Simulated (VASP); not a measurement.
Output of a VASP run:

File OSZICAR:
```
       N       E                     dE             d eps       ncg     rms          rms(c)
DAV:   1     0.104928659522E+03    0.10493E+03   -0.82053E+03  1736   0.115E+03
DAV:   2    -0.181433440682E+02   -0.12307E+03   -0.11712E+03  2012   0.329E+02
DAV:   3    -0.236051517917E+02   -0.54618E+01   -0.53958E+01  2352   0.657E+01
DAV:   4    -0.238142746919E+02   -0.20912E+00   -0.20896E+00  2300   0.121E+01
DAV:   5    -0.238193687413E+02   -0.50940E-02   -0.50939E-02  2364   0.154E+00    0.223E+01
DAV:   6    -0.204782074035E+02    0.33412E+01   -0.17465E+01  2068   0.328E+01    0.949E+00
DAV:   7    -0.204063024467E+02    0.71905E-01   -0.11025E+00  2212   0.817E+00    0.639E+00
DAV:   8    -0.203917805356E+02    0.14522E-01   -0.20395E-01  2024   0.401E+00    0.970E-01
DAV:   9    -0.203856727969E+02    0.61077E-02   -0.54138E-02  2200   0.149E+00    0.408E-01
DAV:  10    -0.203854157374E+02    0.25706E-03   -0.46421E-03  1956   0.742E-01    0.210E-01
DAV:  11    -0.203853902443E+02    0.25493E-04   -0.29998E-04  1996   0.202E-01    0.400E-02
DAV:  12    -0.203853870785E+02    0.31658E-05   -0.65926E-06  2380   0.251E-02    0.302E-03
DAV:  13    -0.203853874104E+02   -0.33187E-06   -0.28661E-07  1220   0.648E-03
   1 F= -.20385387E+02 E0= -.20376576E+02  d E =-.176233E-01
```

**OUTCAR**
```
------------------------ aborting loop because EDIFF is reached ----------------------------------------
  FORCE on cell =-STRESS in cart. coord.  units (eV):
  Direction    XX          YY          ZZ          XY          YZ          ZX
  --------------------------------------------------------------------------------------
  Total       -0.0371321     -0.0371321     -0.0371321      0.0000000      0.0000000     -0.0000000
  in kB       -2.4769854     -2.4769854     -2.4769854      0.0000000      0.0000000     -0.0000000
  external PRESSURE =      -2.4769854 kB  Pullay stress =       0.0000000 kB
  volume of cell :       24.02
      direct lattice vectors                 reciprocal lattice vectors
     0.000000000  2.290000000  2.290000000    -0.218340611  0.218340611  0.218340611
     2.290000000  0.000000000  2.290000000     0.218340611 -0.218340611  0.218340611
     2.290000000  2.290000000  0.000000000     0.218340611  0.218340611 -0.218340611
  FREE ENERGIE OF THE ION-ELECTRON SYSTEM (eV)
  ---------------------------------------------------
  free  energy   TOTEN  =       -20.3853874104 eV

  energy  without entropy=      -20.3677641403  energy(sigma->0) =      -20.37657578
```
(Selected blocks of OUTCAR.)

### POSCAR
```
ZrN
1
    0.0000000000     2.2900000000     2.2900000000
    2.2900000000     0.0000000000     2.2900000000
    2.2900000000     2.2900000000     0.0000000000
Zr N
1 1
Direct
  0.0000000000   0.0000000000   0.0000000000
  0.5000000000   0.5000000000   0.5000000000
```

**Question.** Write an INCAR and KPOINTS that could have produced this output.

**Answer.** Several could match; the one computed here: the input of the run itself, PBE GGA, plane waves, VASP's PBE PAW potentials (set 64).

INCAR:
```
ALGO  =  Normal
EDIFF  =  1E-6
ENCUT  =  400
GGA  =  PE
ISIF  =  2
ISMEAR  =  -1
LASPH  =  T
LCHARG  =  F
LMAXMIX  =  4
LREAL  =  F
LWAVE  =  F
NELM  =  100
PREC  =  Accurate
SIGMA  =  0.1
SYSTEM  =  ZrN
```

### KPOINTS
```
Automatic
0
Gamma
  12 12 12
```

POTCAR, in this order: Zr_sv N (PBE.64 set). Program: vasp_std.

At this cut-off the stress carries a Pulay error, which pulls relaxed volumes low.

The structure is a typed ZrN crystal. The cell was not relaxed at this level. The electron count is odd and the run is not spin-polarised, which forces a metal.
